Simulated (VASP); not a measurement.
# Dipole of a molecule: smearing 1 eV wide

Each of these inputs has this fault, where another one for the same material works. The last column compares the two results.

| Material | Functional | What happens |
|---|---|---|
| CH₂IBr, molecule in box | B3LYP | dipole moment 1.510 in place of 1.290 D; forces off by up to 0.138 eV/Å |
| CsI, molecule in box | B3LYP | forces off by up to 0.022 eV/Å |
| N₂, molecule in box | PBE | forces off by up to 0.142 eV/Å |
| KI, molecule in box | HSE06 | little changes: dipole moment within 0.02 D; HOMO under the vacuum level within 0.05 eV |

The input for CH₂IBr that works:

INCAR:
```
SYSTEM = H2CIBr
PREC = Accurate ; ENCUT = 525
EDIFF = 1E-6 ; ISMEAR = 0
SIGMA = 0.01 ; LREAL = .FALSE.
LASPH = .TRUE. ; ALGO = All
NELM = 120 ; LWAVE = .FALSE.
LCHARG = .FALSE. ; GGA = B3
LHFCALC = .TRUE. ; AEXX = 0.2
AGGAX = 0.72 ; AGGAC = 0.81
ALDAC = 0.19 ; ISYM = 0
PRECFOCK = Fast ; ISEARCH = 1
HFRCUT = -1 ; IDIPOL = 4
DIPOL = 0.5 0.5 0.5 ; LDIPOL = .TRUE.
LVHAR = .TRUE.
```

KPOINTS:
```
Automatic mesh
0
Gamma
  1 1 1
  0 0 0
```

POSCAR:
```
H2CIBr
1.0
   13.2700000000      0.0000000000      0.0000000000
    0.0000000000     13.2700000000      0.0000000000
    0.0000000000      0.0000000000     13.2700000000
Br C I H
1 1 1 2
Direct
    0.3766586047      0.4797539664      0.5250808824
    0.5166568252      0.4926803812      0.4846059792
    0.6233413953      0.4271668694      0.5873810228
    0.5339052442      0.5728331306      0.4795534703
    0.5255131933      0.4541387737      0.4126189772
```

Commands:
```
cat potpaw_PBE.64/Br/POTCAR potpaw_PBE.64/C/POTCAR potpaw_PBE.64/I/POTCAR potpaw_PBE.64/H/POTCAR > POTCAR
mpirun -np 4 vasp_gam > vasp.out
```

Changes against the working input:
```
- ISMEAR = 0
- SIGMA = 0.01
+ ISMEAR = 1
+ SIGMA = 1.0
```

The working inputs serve as the yardstick here. Their own meshes and cutoffs needn't be converged.

Cost: 12 timed runs behind this (inputs of 2 to 5 atoms) took 34 s to 71 min of wall time each (median 3.1 min), on 4 MPI ranks of various Intel Xeon processors. Of these: PBE relaxation (2 atoms), 8.2 min; B3LYP relaxation (2 runs, 2 to 5 atoms), 25 to 71 min each; HSE06 relaxation (2 atoms), 60 min. This isn't a like-for-like benchmark. The hosts were shared, so the times are rough.
